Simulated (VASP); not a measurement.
Computed with PBE GGA with D3 dispersion (Becke-Johnson damping), VASP's PBE PAW potentials (set 64) (plane waves; VASP 6.6.1).

VASP ran on this input.

INCAR:
```
SYSTEM = MoTe2 on Pd
PREC = Normal
ENCUT = 350
EDIFF = 1E-6
NELM = 100
ALGO = Normal
LREAL = Auto
LASPH = .TRUE.
ISMEAR = 1
SIGMA = 0.1
GGA = PE
IVDW = 12
LMAXMIX = 4
LWAVE = .FALSE.
LCHARG = .FALSE.
NELMIN = 4
LDIPOL = .TRUE.
IDIPOL = 3
DIPOL = 0.5 0.5 0.5
SYMPREC = 1E-4
LVHAR = .TRUE.
LORBIT = 11
```

### POSCAR
```
MoTe2 on Pd
1.0
  7.0400000000   0.0000000000   0.0000000000
 -3.5200000000   6.0968190000   0.0000000000
  0.0000000000   0.0000000000  28.2393580000
Pd Te Mo
28 8 4
Cartesian
  3.5200000000   6.0968190000   7.4008889150
  0.4996147246   1.4542003188   9.7691272539
  1.5109441431   0.2786034992  12.0919126743
  3.5200000000   6.0968190000  14.4396827341
 -0.5026689490   2.6149423726   7.4042458122
 -0.0000035200   4.0645480323   9.7969548595
  1.0037035638   2.9033379544  12.1155703914
 -0.4991505890   2.6089855286  14.5331163155
 -1.0040590599   5.2246719045   7.4042458122
  3.0189307361   0.5824563152   9.7887021979
  0.5037838587   5.5143828293  12.1155703914
 -1.0109770180   5.2246033372  14.5331163155
  2.0116175274   1.7412617228   7.4091454848
  2.5149565844   3.1911200652   9.7887021979
  3.5200035200   2.0322709677  12.1232140231
  2.0034400123   1.7360198845  14.4434385291
  1.5067280089   4.3540237229   7.4042458122
  2.0108182519   5.8023978953   9.7691272539
  3.0058056301   4.6490012050  12.0919126743
  1.5101276069   4.3600491342  14.5331163155
  4.5262143886   0.8714810650   7.4091454848
  5.0261126795   2.3232426196   9.7887021979
  6.0432502268   1.1692142958  12.0919126743
  4.5348427108   0.8670200487  14.4434385291
  4.0221680840   3.4840762122   7.4091454848
 -2.5104329765   4.9370397858   9.7691272539
 -1.5074874225   3.7759172162  12.1155703914
  4.0217172758   3.4937790673  14.4434385291
 -0.0000035200   4.0645480323  20.5855308922
 -0.0000035200   4.0645480323  16.8758701446
  1.7701172892   1.0187615881  20.5712380890
  1.7662535915   1.0063855747  16.9687961829
  3.5172077076   4.0544716262  20.5712380890
  3.5084216147   4.0640056934  16.9687961829
  5.2726644421   1.0235918831  20.5712380890
  5.2853142327   1.0264338293  16.9687961829
  1.7327506698   3.0533673076  18.7669117526
  0.0093310775   6.0707414840  18.7669117526
 -1.7420817484   3.0695292090  18.7669117526
  3.5200000000   6.0968190000  18.7810340550
```

**KPOINTS**
```
Automatic mesh
0
Gamma
4 4 1
0 0 0
```

POTCAR, in this order: Pd Te Mo (PBE.64 set). Program: vasp_std. Read from the step before: WAVECAR.

What VASP printed:

### OUTCAR
```
 ion  position               nearest neighbor table
   1  0.000  0.000  0.262-  21 2.66  13 2.66  25 2.66   9 2.66  17 2.66   5 2.66  18 2.82  26 2.82
                             2 2.82
   2  0.190  0.239  0.346-   6 2.66  22 2.66  14 2.66  18 2.66  26 2.66  10 2.67  23 2.78   3 2.79
                             7 2.80  13 2.82   5 2.82   1 2.82
   3  0.237  0.046  0.428-  27 2.65  11 2.66  23 2.66  19 2.66  15 2.67   7 2.67  10 2.77  26 2.78
                             2 2.79   4 2.81  16 2.81  12 2.88
   4  0.000  0.000  0.511-  24 2.65  16 2.65  28 2.65  12 2.66  20 2.66   8 2.66   3 2.81  23 2.81
                            19 2.81  32 3.24  34 3.24  36 3.24
   5  0.143  0.429  0.262-  17 2.66   9 2.66  25 2.66  21 2.66  13 2.66   1 2.66   2 2.82  22 2.84
                             6 2.84
   6  0.333  0.667  0.347-  26 2.66  18 2.66   2 2.66  10 2.66  22 2.66  14 2.66  27 2.78  11 2.78
                             7 2.78   9 2.84   5 2.84  17 2.84
   7  0.381  0.476  0.429-  23 2.65  19 2.66  27 2.66  11 2.66  15 2.66   3 2.67   6 2.78  14 2.79
                            16 2.79   2 2.80   8 2.86  20 2.87
   8  0.143  0.428  0.515-  16 2.65   4 2.66  24 2.66  20 2.67  12 2.67  28 2.67  30 2.80   7 2.86
                            27 2.87  23 2.88  36 3.16
   9  0.286  0.857  0.262-  17 2.66   5 2.66  21 2.66  13 2.66  25 2.66   1 2.66  26 2.82  10 2.84
                             6 2.84
  10  0.477  0.096  0.347-  22 2.66  14 2.66  26 2.66  18 2.66   6 2.66   2 2.67   3 2.77  11 2.79
                            15 2.79  21 2.83  13 2.83   9 2.84
  11  0.524  0.904  0.429-  19 2.65   3 2.66  27 2.66   7 2.66  15 2.66  23 2.67   6 2.78  10 2.79
                            24 2.79  18 2.80  20 2.86  12 2.87
  12  0.285  0.857  0.515-  28 2.65   4 2.66  16 2.66  20 2.67   8 2.67  24 2.67  30 2.80  27 2.86
                            11 2.87   3 2.88  32 3.16
  13  0.429  0.286  0.262-   1 2.66  21 2.66  25 2.66  17 2.66   9 2.66   5 2.66   2 2.82  14 2.83
                            10 2.83
  14  0.619  0.523  0.347-  22 2.66  10 2.66  18 2.66   2 2.66   6 2.66  26 2.67  19 2.77   7 2.79
                            15 2.79  13 2.83  25 2.83  17 2.84
  15  0.667  0.333  0.429-  11 2.66  27 2.66   7 2.66  23 2.67   3 2.67  19 2.67  24 2.79  28 2.79
                            16 2.79  22 2.79  10 2.79  14 2.79
  16  0.427  0.285  0.511-  32 2.64   4 2.65   8 2.65  12 2.66  20 2.67  24 2.68  28 2.68  15 2.79
                             7 2.79   3 2.81
  17  0.571  0.714  0.262-   9 2.66   5 2.66  13 2.66  25 2.66  21 2.66   1 2.66  18 2.82  14 2.84
                             6 2.84
  18  0.761  0.952  0.346-   6 2.66  14 2.66  10 2.66  26 2.66   2 2.66  22 2.67  19 2.78  23 2.79
                            11 2.80  21 2.82  17 2.82   1 2.82
  19  0.808  0.763  0.428-  11 2.65   7 2.66   3 2.66  23 2.66  15 2.67  27 2.67  14 2.77  18 2.78
                            26 2.79   4 2.81  28 2.81  20 2.88
  20  0.572  0.715  0.515-  24 2.65   4 2.66  28 2.66  12 2.67   8 2.67  16 2.67  30 2.80  11 2.86
                             7 2.87  19 2.88  34 3.16
  21  0.714  0.143  0.262-   1 2.66  13 2.66  25 2.66   9 2.66   5 2.66  17 2.66  18 2.82  10 2.83
                            22 2.83
  22  0.904  0.381  0.347-  14 2.66  10 2.66   2 2.66  26 2.66   6 2.66  18 2.67  23 2.77  27 2.79
                            15 2.79  25 2.83  21 2.83   5 2.84
  23  0.954  0.192  0.428-   7 2.65  27 2.66   3 2.66  19 2.66  15 2.67  11 2.67  22 2.77   2 2.78
                            18 2.79   4 2.81  24 2.81   8 2.88
  24  0.715  0.142  0.511-  36 2.64   4 2.65  20 2.65   8 2.66  12 2.67  16 2.68  28 2.68  15 2.79
                            11 2.79  23 2.81
  25  0.857  0.571  0.262-   1 2.66  13 2.66  21 2.66   5 2.66  17 2.66   9 2.66  26 2.82  22 2.83
                            14 2.83
  26  0.048  0.810  0.346-   6 2.66  10 2.66  22 2.66  18 2.66   2 2.66  14 2.67   3 2.78  19 2.79
                            27 2.80  25 2.82   9 2.82   1 2.82
  27  0.096  0.619  0.429-   3 2.65  23 2.66   7 2.66  11 2.66  15 2.66  19 2.67   6 2.78  22 2.79
                            28 2.79  26 2.80  12 2.86   8 2.87
  28  0.858  0.573  0.511-  34 2.64   4 2.65  12 2.65  20 2.66   8 2.67  16 2.68  24 2.68  15 2.79
                            27 2.79  19 2.81
  29  0.333  0.667  0.729-  39 2.71  38 2.71  37 2.71  33 3.52  35 3.52  31 3.52  33 3.52  31 3.52
                            35 3.52
  30  0.333  0.667  0.598-  39 2.76  38 2.76  37 2.76  12 2.80   8 2.80  20 2.80  34 3.51  36 3.51
                            32 3.51  34 3.53  32 3.53  36 3.53
  31  0.335  0.167  0.728-  40 2.72  37 2.72  38 2.73  35 3.50  33 3.50  29 3.52  29 3.52  35 3.54
                            33 3.54  32 3.60
  32  0.333  0.165  0.601-  16 2.64  38 2.72  40 2.72  37 2.72  12 3.16   4 3.24  30 3.51  36 3.52
                            34 3.52  36 3.52  34 3.52  30 3.53  31 3.60
  33  0.832  0.665  0.728-  40 2.72  39 2.72  37 2.73  35 3.50  31 3.50  29 3.52  29 3.52  31 3.54
                            35 3.54  34 3.60
  34  0.832  0.667  0.601-  28 2.64  37 2.72  40 2.72  39 2.72  20 3.16   4 3.24  30 3.51  36 3.52
                            32 3.52  32 3.52  36 3.52  30 3.53  33 3.60
  35  0.833  0.168  0.728-  40 2.72  38 2.72  39 2.73  31 3.50  33 3.50  29 3.52  29 3.52  31 3.54
                            33 3.54  36 3.60
  36  0.835  0.168  0.601-  24 2.64  39 2.72  40 2.72  38 2.72   8 3.16   4 3.24  30 3.51  32 3.52
                            34 3.52  32 3.52  34 3.52  30 3.53  35 3.60
  37  0.497  0.501  0.665-  29 2.71  31 2.72  34 2.72  32 2.72  33 2.73  30 2.76  39 3.47  38 3.47
  LATTYP: Found a hexagonal cell.
...
```

File OSZICAR:
```
       N       E                     dE             d eps       ncg     rms          rms(c)
DAV:   1    -0.211769583545E+03   -0.21177E+03   -0.26484E-03  2144   0.220E-01    0.343E-01
DAV:   2    -0.211852064769E+03   -0.82481E-01   -0.22419E-01  2392   0.186E+00    0.304E+00
DAV:   3    -0.211790812956E+03    0.61252E-01   -0.30535E-01  2493   0.221E+00    0.151E+00
DAV:   4    -0.211768202981E+03    0.22610E-01   -0.27795E-02  2333   0.861E-01    0.175E-01
DAV:   5    -0.211768410898E+03   -0.20792E-03   -0.16643E-03  1928   0.161E-01    0.680E-02
DAV:   6    -0.211768459550E+03   -0.48652E-04   -0.36531E-04  1776   0.670E-02    0.327E-02
DAV:   7    -0.211768467582E+03   -0.80315E-05   -0.56922E-05  1936   0.368E-02    0.309E-02
DAV:   8    -0.211768463594E+03    0.39882E-05   -0.20177E-05  1848   0.208E-02    0.146E-02
DAV:   9    -0.211768463051E+03    0.54264E-06   -0.36648E-06  1080   0.844E-03
   1 F= -.23438609E+03 E0= -.23439133E+03  d E =0.157155E-01
```

**OUTCAR**
```
------------------------ aborting loop because EDIFF is reached ----------------------------------------
 Edisp (eV)  -22.61763
  FORCE on cell =-STRESS in cart. coord.  units (eV):
  Direction    XX          YY          ZZ          XY          YZ          ZX
  --------------------------------------------------------------------------------------
  Total      15.62744    15.62744   -12.46649     0.00000     0.00000     0.00000
  in kB      20.65702    20.65702   -16.47874     0.00000     0.00000     0.00000
  external pressure =        8.28 kB  Pullay stress =        0.00 kB
  volume of cell :     1212.08
      direct lattice vectors                 reciprocal lattice vectors
     7.040000000  0.000000000  0.000000000     0.142045455  0.082009979  0.000000000
    -3.520000000  6.096819000  0.000000000     0.000000000  0.164019959  0.000000000
     0.000000000  0.000000000 28.239358000     0.000000000  0.000000000  0.035411570
 POSITION                                       TOTAL-FORCE (eV/Angst)
 -----------------------------------------------------------------------------------
      0.00000      0.00000      7.40089         0.000000      0.000000      0.128711
      0.49961      1.45420      9.76913         0.039554      0.004121     -0.091469
      1.51094      0.27860     12.09191         0.017323     -0.012919      0.098574
      0.00000      0.00000     14.43968         0.000000      0.000000      0.009470
     -0.50267      2.61494      7.40425        -0.000143      0.004680      0.167791
     -0.00000      4.06455      9.79695         0.000000      0.000000     -0.120495
      1.00370      2.90334     12.11557         0.026253     -0.028609      0.114027
     -0.49915      2.60899     14.53312        -0.012383      0.005831     -0.083937
     -1.00406      5.22467      7.40425         0.004125     -0.002216      0.167791
      3.01893      0.58246      9.78870        -0.011709     -0.012084     -0.149310
      0.50378      5.51438     12.11557         0.011650      0.037040      0.114027
     -1.01098      5.22460     14.53312         0.011241      0.007809     -0.083937
      2.01162      1.74126      7.40915        -0.010844      0.007790      0.170630
      2.51496      3.19112      9.78870        -0.004611      0.016182     -0.149310
      3.52000      2.03227     12.12321         0.000000      0.000000     -0.058360
      2.00344      1.73602     14.44344         0.107112     -0.052329      0.009016
      1.50673      4.35402      7.40425        -0.003982     -0.002464      0.167791
      2.01082      5.80240      9.76913        -0.023346      0.032195     -0.091469
      3.00581      4.64900     12.09191        -0.019850     -0.008543      0.098574
      1.51013      4.36005     14.53312         0.001142     -0.013639     -0.083937
      4.52621      0.87148      7.40915        -0.001324     -0.013286      0.170630
      5.02611      2.32324      9.78870         0.016320     -0.004098     -0.149310
      6.04325      1.16921     12.09191         0.002527      0.021462      0.098574
      4.53484      0.86702     14.44344        -0.008238      0.118926      0.009016
      4.02217      3.48408      7.40915         0.012168      0.005496      0.170630
     -2.51043      4.93704      9.76913        -0.016208     -0.036316     -0.091469
     -1.50749      3.77592     12.11557        -0.037903     -0.008431      0.114027
      4.02172      3.49378     14.44344        -0.098874     -0.066597      0.009016
     -0.00000      4.06455     20.58553         0.000000      0.000000     -0.004738
     -0.00000      4.06455     16.87587         0.000000      0.000000      0.222849
      1.77012      1.01876     20.57124        -0.049888     -0.056473     -0.042134
      1.76625      1.00639     16.96880        -0.010413     -0.005450      0.047169
      3.51721      4.05447     20.57124        -0.023963      0.071441     -0.042134
      3.50842      4.06401     16.96880         0.000487      0.011743      0.047169
      5.27266      1.02359     20.57124         0.073851     -0.014968     -0.042134
      5.28531      1.02643     16.96880         0.009926     -0.006293      0.047169
      1.73275      3.05337     18.76691         0.116926     -0.038898     -0.199559
      0.00933      6.07074     18.76691        -0.024777      0.120710     -0.199559
     -1.74208      3.06953     18.76691        -0.092150     -0.081812     -0.199559
      0.00000      0.00000     18.78103         0.000000      0.000000     -0.299831
 -----------------------------------------------------------------------------------
    total drift:                                0.007949     -0.004632     -0.004486
  FREE ENERGIE OF THE ION-ELECTRON SYSTEM (eV)
  ---------------------------------------------------
  free  energy   TOTEN  =      -234.3860926929 eV

  energy  without entropy=     -234.4018081519  energy(sigma->0) =     -234.39133118

 total charge

# of ion       s       p       d       tot
------------------------------------------
    1        0.492   0.390   8.511   9.393
    2        0.498   0.504   8.489   9.491
    3        0.507   0.505   8.492   9.505
    4        0.488   0.444   8.565   9.498
    5        0.494   0.389   8.510   9.393
    6        0.499   0.502   8.487   9.488
    7        0.506   0.502   8.495   9.503
    8        0.481   0.460   8.566   9.507
    9        0.494   0.389   8.510   9.393
   10        0.499   0.504   8.487   9.489
   11        0.506   0.502   8.495   9.503
   12        0.481   0.460   8.566   9.507
   13        0.495   0.390   8.509   9.394
   14        0.499   0.504   8.487   9.489
   15        0.515   0.512   8.491   9.517
   16        0.500   0.506   8.548   9.554
   17        0.494   0.389   8.510   9.393
   18        0.498   0.504   8.489   9.491
   19        0.507   0.505   8.492   9.505
   20        0.481   0.460   8.566   9.507
   21        0.495   0.390   8.509   9.394
   22        0.499   0.504   8.487   9.489
   23        0.507   0.505   8.492   9.505
   24        0.500   0.506   8.548   9.554
   25        0.495   0.390   8.509   9.394
   26        0.498   0.504   8.489   9.491
   27        0.506   0.502   8.495   9.503
   28        0.500   0.506   8.548   9.554
   29        1.384   1.984   0.062   3.430
   30        1.362   1.919   0.109   3.391
   31        1.384   1.977   0.061   3.422
   32        1.371   1.938   0.099   3.408
   33        1.384   1.977   0.061   3.422
   34        1.371   1.938   0.099   3.408
   35        1.384   1.977   0.061   3.422
   36        1.371   1.938   0.099   3.408
   37        0.354   0.428   4.394   5.176
   38        0.354   0.428   4.394   5.176
   39        0.354   0.428   4.394   5.176
   40        0.355   0.430   4.399   5.184
--------------------------------------------------
tot         26.359  30.492 256.575 313.427
```
(Selected blocks of OUTCAR.)

This is a single-point run: the electronic steps converged, but the geometry is not fully relaxed, with forces up to 0.30 eV/Å.

The cell is a stack of two materials on one in-plane lattice, with the Pd compressed in plane to fit the MoTe2.
